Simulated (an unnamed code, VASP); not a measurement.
# Y2NO2 in two plane-wave programs, part 3 of 3

One calculation is typed for both programs; each brings its own data sets. How far apart do they land? The cell is taken from a series of runs on this material, whose earlier steps may have relaxed, scaled, displaced or heated it; both programs get it as it stands.

VASP 6.6.1 and the unnamed code.

So far: Set-up; the unnamed code: zone-centre phonons, PBEsol; VASP: zone-centre phonons, PBEsol.

**3. VASP: zone-centre phonons, PBEsol (continued)**

Level of this step: PBEsol; plane waves and PAW (N, Y_sv, O) (VASP).

Numbers of over 12 decimals in the logs are rounded to 6 here.

From OUTCAR (step 3):

```text
ion  position               nearest neighbor table
   1  0.000  0.000  0.307-   2 2.53   3 2.53   3 2.53   2 2.53   3 2.53   2 2.53
   2  0.333  0.667  0.353-   4 2.16   4 2.16   4 2.16   1 2.53   1 2.53   1 2.53   3 3.63   3 3.63
                             3 3.63
   3  0.667  0.333  0.260-   5 2.16   5 2.16   5 2.16   1 2.53   1 2.53   1 2.53   2 3.63   2 3.63
                             2 3.63
   4  0.667  0.333  0.376-   2 2.16   2 2.16   2 2.16
   5  0.333  0.667  0.237-   3 2.16   3 2.16   3 2.16

  LATTYP: Found a hexagonal cell.
 ALAT       =     3.5090772296
 C/A-ratio  =     9.2901916564

 Subroutine GETGRP returns: Found 12 space group operations
 (whereof  6 operations were pure point group operations)

The static configuration has the point symmetry C_3v.
 The point group associated with its full space group is D_3d.

 Found     19 irreducible k-points:

   k-points           NKPTS =     19   k-points in BZ     NKDIM =     19   number of bands    NBANDS=     25

   dimension x,y,z NGX =    28 NGY =   28 NGZ =  270
   dimension x,y,z NGXF=    56 NGYF=   56 NGZF=  540

   ENCUT  =  600.0 eV  44.10 Ry    6.64 a.u.   7.01  7.01 65.11*2*pi/ulx,y,z

   NELECT =      39.0000    total number of electrons

 k-points in reciprocal lattice and weights: Automatic mesh
   0.00000000  0.00000000  0.00000000       0.007
   0.08333333 -0.00000000  0.00000000       0.042
   0.16666667  0.00000000  0.00000000       0.042
   0.25000000 -0.00000000  0.00000000       0.042
   0.33333333 -0.00000000  0.00000000       0.042
   0.41666667 -0.00000000  0.00000000       0.042
   0.50000000 -0.00000000  0.00000000       0.021
   0.08333333  0.08333333  0.00000000       0.042
   0.16666667  0.08333333  0.00000000       0.083
[...]
0.33333333  0.25000000  0.00000000       0.083
   0.33333333  0.33333333  0.00000000       0.014

 average (electrostatic) potential at core
       1 -71.4219       2 -42.1551       3 -42.1551       4 -77.8579       5 -77.8579

  Total       -0.0605723     -0.0605723     -0.1157447      0.0000000      0.0000000     -0.0000000
  in kB       -0.2791583     -0.2791583     -0.5334302      0.0000000      0.0000000     -0.0000000
  external PRESSURE =      -0.3639156 kB  Pullay stress =       0.0000000 kB

  energy-cutoff  :      600.00
  volume of cell :      347.64
      direct lattice vectors                 reciprocal lattice vectors
     3.509077230  0.000000000  0.000000000     0.284975204  0.164530511  0.000000000
    -1.754538615  3.038950025  0.000000000     0.000000000  0.329061022  0.000000000
     0.000000000  0.000000000 32.600000000     0.000000000  0.000000000  0.030674847

 POSITION                                       TOTAL-FORCE (eV/Angst)
 -----------------------------------------------------------------------------------
      0.00000      0.00000     10.00000         0.000000      0.000000     -0.000000
     -0.00000      2.02597     11.50887         0.000000     -0.000000     -0.009012
      1.75454      1.01298      8.49113         0.000000      0.000000      0.009012
      1.75454      1.01298     12.26720        -0.000000      0.000000      0.004032
     -0.00000      2.02597      7.73280         0.000000     -0.000000     -0.004032
 -----------------------------------------------------------------------------------
    total drift:                                0.000000      0.000000      0.000069

 Eigenvectors and eigenvalues of the dynamical matrix
 ----------------------------------------------------

   1 f  =   13.519407 THz    84.944939 2PiTHz  450.958873 cm-1    55.911749 meV
             X         Y         Z           dx          dy          dz
      0.000000  0.000000 10.000000    -0.000000    0.000000   -0.774567
     -0.000000  2.025967 11.508871    -0.000000    0.000000   -0.035589
      1.754539  1.012983  8.491129    -0.000000    0.000000   -0.035589
      1.754539  1.012983 12.267197     0.000000   -0.000000    0.445821
     -0.000000  2.025967  7.732803     0.000000   -0.000000    0.445821

   2 f  =   13.422525 THz    84.336210 2PiTHz  447.727233 cm-1    55.511077 meV
             X         Y         Z           dx          dy          dz
      0.000000  0.000000 10.000000     0.000000   -0.139414   -0.000000
     -0.000000  2.025967 11.508871     0.000000   -0.250259   -0.000000
      1.754539  1.012983  8.491129     0.000000   -0.250259   -0.000000
      1.754539  1.012983 12.267197    -0.000001    0.653951    0.000000
     -0.000000  2.025967  7.732803    -0.000001    0.653951    0.000000

   3 f  =   13.422525 THz    84.336210 2PiTHz  447.727233 cm-1    55.511077 meV
             X         Y         Z           dx          dy          dz
      0.000000  0.000000 10.000000    -0.139414   -0.000000    0.000000
     -0.000000  2.025967 11.508871    -0.250259   -0.000000    0.000000
      1.754539  1.012983  8.491129    -0.250259   -0.000000    0.000000
      1.754539  1.012983 12.267197     0.653951    0.000001   -0.000000
     -0.000000  2.025967  7.732803     0.653951    0.000001   -0.000000

   4 f  =   12.502580 THz    78.556029 2PiTHz  417.041189 cm-1    51.706494 meV
             X         Y         Z           dx          dy          dz
      0.000000  0.000000 10.000000    -0.000000   -0.000000    0.000000
     -0.000000  2.025967 11.508871     0.000001    0.268776   -0.000000
      1.754539  1.012983  8.491129    -0.000001   -0.268776    0.000000
      1.754539  1.012983 12.267197    -0.000003   -0.654033    0.000000
     -0.000000  2.025967  7.732803     0.000003    0.654033   -0.000000

   5 f  =   12.502580 THz    78.556029 2PiTHz  417.041189 cm-1    51.706494 meV
             X         Y         Z           dx          dy          dz
      0.000000  0.000000 10.000000    -0.000000   -0.000000    0.000000
     -0.000000  2.025967 11.508871     0.268776   -0.000001    0.000000
      1.754539  1.012983  8.491129    -0.268776    0.000001    0.000000
      1.754539  1.012983 12.267197    -0.654033    0.000003   -0.000000
     -0.000000  2.025967  7.732803     0.654033   -0.000003   -0.000000

   6 f  =   12.056418 THz    75.752711 2PiTHz  402.158827 cm-1    49.861317 meV
             X         Y         Z           dx          dy          dz
      0.000000  0.000000 10.000000    -0.000000    0.000000    0.000000
     -0.000000  2.025967 11.508871     0.000000    0.000000    0.272043
      1.754539  1.012983  8.491129    -0.000000   -0.000000   -0.272043
      1.754539  1.012983 12.267197    -0.000000   -0.000000   -0.652681
     -0.000000  2.025967  7.732803     0.000000    0.000000    0.652681

   7 f  =   10.380923 THz    65.225262 2PiTHz  346.270314 cm-1    42.932028 meV
             X         Y         Z           dx          dy          dz
      0.000000  0.000000 10.000000     0.000000    0.000000   -0.581079
     -0.000000  2.025967 11.508871    -0.000000    0.000000    0.318409
      1.754539  1.012983  8.491129     0.000000   -0.000000    0.318409
      1.754539  1.012983 12.267197     0.000000   -0.000000   -0.479363
     -0.000000  2.025967  7.732803    -0.000000    0.000000   -0.479363

   8 f  =    9.089978 THz    57.114016 2PiTHz  303.209029 cm-1    37.593111 meV
             X         Y         Z           dx          dy          dz
      0.000000  0.000000 10.000000    -0.000007    0.958156    0.000000
     -0.000000  2.025967 11.508871     0.000001   -0.200823   -0.000000
      1.754539  1.012983  8.491129     0.000001   -0.200823    0.000000
      1.754539  1.012983 12.267197    -0.000000    0.025281   -0.000000
     -0.000000  2.025967  7.732803    -0.000000    0.025281    0.000000

   9 f  =    9.089978 THz    57.114016 2PiTHz  303.209029 cm-1    37.593111 meV
             X         Y         Z           dx          dy          dz
      0.000000  0.000000 10.000000     0.958156    0.000007    0.000000
     -0.000000  2.025967 11.508871    -0.200823   -0.000001   -0.000000
      1.754539  1.012983  8.491129    -0.200823   -0.000001   -0.000000
      1.754539  1.012983 12.267197     0.025281    0.000000   -0.000000
     -0.000000  2.025967  7.732803     0.025281    0.000000    0.000000

  10 f  =    4.130205 THz    25.950844 2PiTHz  137.768814 cm-1    17.081148 meV
             X         Y         Z           dx          dy          dz
      0.000000  0.000000 10.000000     0.000000    0.000000   -0.000000
     -0.000000  2.025967 11.508871    -0.000000    0.000000   -0.652681
      1.754539  1.012983  8.491129     0.000000   -0.000000    0.652681
      1.754539  1.012983 12.267197    -0.000000    0.000000   -0.272043
     -0.000000  2.025967  7.732803     0.000000   -0.000000    0.272043

  11 f  =    2.582391 THz    16.225639 2PiTHz   86.139278 cm-1    10.679904 meV
             X         Y         Z           dx          dy          dz
      0.000000  0.000000 10.000000     0.000000    0.000000    0.000000
     -0.000000  2.025967 11.508871    -0.000007   -0.654033   -0.000000
      1.754539  1.012983  8.491129     0.000007    0.654033    0.000000
      1.754539  1.012983 12.267197    -0.000003   -0.268776   -0.000000
     -0.000000  2.025967  7.732803     0.000003    0.268776    0.000000

  12 f  =    2.582391 THz    16.225639 2PiTHz   86.139278 cm-1    10.679904 meV
             X         Y         Z           dx          dy          dz
      0.000000  0.000000 10.000000     0.000000    0.000000   -0.000000
     -0.000000  2.025967 11.508871     0.654033   -0.000007   -0.000000
      1.754539  1.012983  8.491129    -0.654033    0.000007    0.000000
      1.754539  1.012983 12.267197     0.268776   -0.000003   -0.000000
     -0.000000  2.025967  7.732803    -0.268776    0.000003    0.000000

  13 f/i=    0.004106 THz     0.025796 2PiTHz    0.136946 cm-1     0.016979 meV
             X         Y         Z           dx          dy          dz
      0.000000  0.000000 10.000000    -0.000000    0.000000   -0.249787
     -0.000000  2.025967 11.508871    -0.000000    0.000000   -0.630356
      1.754539  1.012983  8.491129    -0.000000    0.000000   -0.630356
      1.754539  1.012983 12.267197    -0.000000    0.000000   -0.267309
     -0.000000  2.025967  7.732803    -0.000000    0.000000   -0.267309

  14 f/i=    0.008471 THz     0.053227 2PiTHz    0.282572 cm-1     0.035034 meV
             X         Y         Z           dx          dy          dz
      0.000000  0.000000 10.000000    -0.072723   -0.239192   -0.000000
     -0.000000  2.025967 11.508871    -0.183293   -0.602863   -0.000000
      1.754539  1.012983  8.491129    -0.183293   -0.602863   -0.000000
      1.754539  1.012983 12.267197    -0.077896   -0.256205   -0.000000
     -0.000000  2.025967  7.732803    -0.077896   -0.256205   -0.000000

  15 f/i=    0.008471 THz     0.053227 2PiTHz    0.282572 cm-1     0.035034 meV
             X         Y         Z           dx          dy          dz
      0.000000  0.000000 10.000000    -0.239192    0.072723    0.000000
     -0.000000  2.025967 11.508871    -0.602863    0.183293    0.000000
      1.754539  1.012983  8.491129    -0.602863    0.183293    0.000000
      1.754539  1.012983 12.267197    -0.256205    0.077896    0.000000
     -0.000000  2.025967  7.732803    -0.256205    0.077896    0.000000

 ELASTIC MODULI CONTR FROM IONIC RELAXATION (kBar)
 Direction    XX          YY          ZZ          XY          YZ          ZX
 --------------------------------------------------------------------------------
 XX        -193.1545    -69.7729   -150.9841      0.0000     43.6322     -0.0000
 YY         -69.7729   -193.1545   -150.9841     -0.0000    -43.6322      0.0000
 ZZ        -150.9841   -150.9841   -222.6545     -0.0000      0.0000      0.0000
 XY           0.0000     -0.0000     -0.0000    -61.6908     -0.0000     45.0656
 YZ          43.6322    -43.6322      0.0000     -0.0000   -121.7877      0.0000
 ZX          -0.0000      0.0000      0.0000     45.0656      0.0000   -128.6974
 --------------------------------------------------------------------------------
```

This run has no spin polarisation. Its electron count is odd, so without a moment it is a metal by construction. Energies printed during the response cycles are not total energies of the cell. The PAW data sets were made with PBE, which is usual practice but a small mismatch for other functionals.

**4. Comparison**

Known differences besides the potentials themselves: the unnamed code cuts the interaction across the vacuum, VASP repeats the sheet without a dipole correction; the cutoff is 420 eV in the unnamed code and 600 eV in VASP; the unnamed code makes its cores anew for this functional, VASP keeps those of its PBE data sets. Total energies have different zeros and are not compared.

The two programs side by side:

| quantity | unnamed code | VASP | difference |
| --- | --- | --- | --- |
| optical mode 1 to 2 (cm⁻¹) | 86.5 | 86.1 | +0.48 % |
| optical mode 3 (cm⁻¹) | 137.7 | 137.8 | -0.04 % |
| optical mode 4 to 5 (cm⁻¹) | 302.3 | 303.2 | -0.31 % |
| optical mode 6 (cm⁻¹) | 347.9 | 346.3 | +0.47 % |
| optical mode 7 (cm⁻¹) | 401.6 | 402.2 | -0.13 % |
| optical mode 8 to 9 (cm⁻¹) | 413.6 | 417.0 | -0.83 % |
| optical mode 10 to 11 (cm⁻¹) | 444.5 | 447.7 | -0.73 % |
| optical mode 12 (cm⁻¹) | 451.3 | 451.0 | +0.08 % |

Modes are paired by rising frequency, not by their patterns, so a pair may set unlike modes beside each other; they are those without the splitting of longitudinal modes. Where the cell holds vacuum, a pressure given here is an average over it and none of the material.

**5. Summary of results**

- r.m.s. difference of the optical zone-centre modes, each program's sorted by frequency (zone-centre phonons, PBEsol): 2.0 cm⁻¹
- difference in optical mode 8 to 9 (zone-centre phonons, PBEsol): -0.8 %

What this shows: The r.m.s. difference of the optical zone-centre modes, each program's sorted by frequency is 2.0 cm⁻¹ (zone-centre phonons, PBEsol). Among the rows given in per cent, the largest difference of the zone-centre phonons, PBEsol pair is in optical mode 8 to 9, -0.8 %. Such differences can come from data sets, numerical settings and the points named under the comparisons, not from the functional's error against experiment.

Run times and hardware (DFPT phonons, PBEsol, Y2NO2, 5 atoms, k-mesh 12×12×1), on shared hosts:

| program | cutoff | hardware | wall time |
| --- | --- | --- | --- |
| VASP | 600 eV | 2 MPI ranks of Intel Xeon 6975P-C (Granite Rapids) | not given |
| unnamed code | 420 eV | 4 threads of Arm Neoverse V2 | 2.4 min |

[Lines on the potential files, build, host, timing and source positions are cut from VASP's logs without a mark.]

[Logs are printed without paths, hosts, clocks, repeated set-up lines and the standing remarks that a program may print on its own settings, such as how far it seeks lower states.]

[Hosts, paths, dates, database ids (printed as entryN), source tags and the programs' standing remarks are cut or masked in the printed files.]

[VASP runs that did not converge can be left out without a line of their own.]
